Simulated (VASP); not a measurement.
VASP runs on Tb (hcp) share one base input (PBE GGA, plane waves, VASP's PBE PAW potentials (set 64)) and change the settings named in each case.

**POSCAR**
```
Tb
1
    1.8360000000    -3.1800450000     0.0000000000
    1.8360000000     3.1800450000     0.0000000000
    0.0000000000     0.0000000000     5.8038000000
Tb
2
Direct
  0.3333330000   0.6666670000   0.2500000000
  0.6666670000   0.3333330000   0.7500000000
```

**KPOINTS**
```
Automatic mesh
0
Gamma
10 10 6
0 0 0
```

INCAR:
```
ALGO = Normal
EDIFF = 1E-6
ENCUT = 400
GGA = PE
ISIF = 2
ISMEAR = 1
LASPH = .True.
LCHARG = .False.
LMAXMIX = 6
LREAL = .False.
LWAVE = .False.
NELM = 100
PREC = Accurate
SIGMA = 0.1
SYSTEM = Tb
```

POTCAR, in this order: Tb_3 (PBE.64 set). Program: vasp_std.

```tsv
change	E(σ→0) (eV/atom)	pressure (GPa)	−TS (eV)	irreducible k-points
base run	-4.5504	-1.64	0.0014	56
KPOINTS 2×2×1 Monkhorst-Pack mesh	-4.4252	-1.44	0.0122	2
KPOINTS 5×5×3 Monkhorst-Pack mesh	-4.5249	-1.65	-0.0045	10
KPOINTS 7×7×4 Monkhorst-Pack mesh	-4.5489	-1.95	0.0007	16
KPOINTS 10×10×6 Monkhorst-Pack mesh	?	?	?	90
```

Problem. Some entries are withheld; supply them.

Solution. 
- KPOINTS 10×10×6 Monkhorst-Pack mesh, E(σ→0) (eV/atom): -4.5454
- KPOINTS 10×10×6 Monkhorst-Pack mesh, pressure (GPa): -1.71
- KPOINTS 10×10×6 Monkhorst-Pack mesh, −TS (eV): -0.0020

The 4f electrons are frozen in the core of the lanthanide potential, so 4f levels and their magnetism are missing. The runs are not spin-polarized, though real Tb is a magnetic metal. Differences between the rows are k-mesh errors: even Monkhorst-Pack meshes are shifted off Γ, which in the plane of a hexagonal cell breaks the symmetry.

Left out are runs that ran out of time, are held back, or changed the cell or the kind of run, fixed moments of cells without a moment, rows past the twelfth, gaps on odd meshes, pressures of charged cells and columns that move by less than the noise.

The crystal is elemental Tb in the hcp structure. The cell was not relaxed at this level.
